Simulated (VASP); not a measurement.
Method: PBE GGA, VASP's PBE PAW potentials (set 64) (plane waves; VASP).

VASP input:

### POSCAR
```
Cu3N
1.0
  3.8147100000   0.0000000000   0.0000000000
  0.0000000000   3.8147100000   0.0000000000
  0.0000000000   0.0000000000   3.8147100000
Cu N
3 1
Cart
  0.0228157805  -0.0598756882   1.8967806239
  1.8974749011   0.0684893033   0.0197106066
 -0.0535661578   1.9789037008  -0.0453111254
  0.0406304762  -0.0801623159   0.0361748949
```

KPOINTS:
```
Automatic
0
G
6 6 6
```

INCAR:
```
ALGO = Normal
EDIFF = 1E-6
ENCUT = 400
GGA = PE
ISIF = 2
ISMEAR = 0
LASPH = .True.
LCHARG = .False.
LMAXMIX = 4
LREAL = .False.
LWAVE = .False.
NELM = 100
PREC = Accurate
SIGMA = 0.2
SYSTEM = Cu3N
```

POTCAR, in this order: Cu N (PBE.64 set). Program: vasp_std.

### Question
What will the output report for the number of irreducible k-points (NKPTS), largest plane-wave count, number of space-group operations, FFT grid (NGX, NGY, NGZ)?

### Answer

```json
{
  "number of irreducible k-points (NKPTS)": "112",
  "largest_plane_wave_count": "1024",
  "number_of_space_group_operations": "1",
  "FFT grid (NGX, NGY, NGZ)": "28 × 28 × 28"
}
```

The structure is a computed database's cubic Cu3N entry with its atoms displaced off their ideal sites, which leaves only the identity as a symmetry operation; how it stands against other phases isn't given here. The cell was not relaxed at this level.
